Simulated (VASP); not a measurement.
Method: PBEsol GGA, VASP's PBE PAW potentials (set 64) (plane waves; VASP).

VASP ran on this input.

POSCAR:
```
CdSe
3.6513930
  0.5000056514  -0.8660220176   0.0000000000
  0.5000056514   0.8660220176   0.0000000000
  0.0000000000   0.0000000000   1.9511447300
Cd Se
2 2
Cart
  0.5000056514  -0.2886745832   1.0199585840
  0.5000056514   0.2886745832   0.0443862190
  0.5000056514  -0.2886745832   1.6648165645
  0.5000056514   0.2886745832   0.6892441995
```

**INCAR**
```
LWAVE = F
LREAL = F   ! projection in real space or not
LCHARG = F
GGA = PS
LASPH = T
ALGO = Normal
ENCUT = 500   ! plane-wave cut-off (eV)
PSTRESS = 300
SIGMA = 0.05   ! width (eV)
PREC = Accurate
ISMEAR = 0
NSW = 40
NELM = 100
EDIFF = 1E-6   ! SCF stop (eV)
LMAXMIX = 4
EDIFFG = -0.02
IBRION = 2   ! conjugate gradients
SYSTEM = CdSe
ISIF = 3
```

### KPOINTS
```
Automatic mesh
0
Gamma
7 7 3
0 0 0
```

POTCAR, in this order: Cd Se (PBE.64 set). Program: vasp_std.

Output

**stdout**
```
...
|           W    W  A    A  R    R  N N  N  II  N N  N  G       !!!           |
|           W WW W  AAAAAA  RRRRR   N  N N  II  N  N N  G  GGG   !            |
|           WW  WW  A    A  R   R   N   NN  II  N   NN  G    G                |
|           W    W  A    A  R    R  N    N  II  N    N   GGGG   !!!           |
|                                                                             |
|     Inconsistent Bravais lattice types found for crystalline and            |
|     reciprocal lattice:                                                     |
|                                                                             |
|        Crystalline: hexagonal                                               |
|        Reciprocal : base centered orthorhombic                              |
|                    (instead of hexagonal)                                   |
|                                                                             |
|     In most cases this is due to inaccuracies in the specification of       |
|     the crytalline lattice vectors.                                         |
|                                                                             |
|     Suggested SOLUTIONS:                                                    |
|      ) Refine the lattice parameters of your structure,                     |
|      ) and/or try changing SYMPREC.                                         |
|                                                                             |
 -----------------------------------------------------------------------------

 LDA part: xc-table for (Slater+PW92), standard interpolation

 -----------------------------------------------------------------------------
|                                                                             |
|     EEEEEEE  RRRRRR   RRRRRR   OOOOOOO  RRRRRR      ###     ###     ###     |
|     E        R     R  R     R  O     O  R     R     ###     ###     ###     |
|     E        R     R  R     R  O     O  R     R     ###     ###     ###     |
|     EEEEE    RRRRRR   RRRRRR   O     O  RRRRRR       #       #       #      |
|     E        R   R    R   R    O     O  R   R                               |
|     E        R    R   R    R   O     O  R    R      ###     ###     ###     |
|     EEEEEEE  R     R  R     R  OOOOOOO  R     R     ###     ###     ###     |
|                                                                             |
|     IBZKPT: not all point group operations associated with the symmetry     |
|     operators of the crystalline lattice are members of the point group     |
|     of the reciprocal lattice.                                              |
|                                                                             |
|       ---->  I REFUSE TO CONTINUE WITH THIS SICK JOB ... BYE!!! <----       |
|                                                                             |
 -----------------------------------------------------------------------------
```

VASP stops with an error: IBZKPT: not all point group operations associated with the symmetry operators of the crystalline lattice are members of the point group of the reciprocal lattice. ----> I REFUSE TO CONTINUE WITH THIS SICK JOB ... BYE!!! <----

The compound is CdSe in the wurtzite structure. It was relaxed first under an external pressure of 30 GPa.
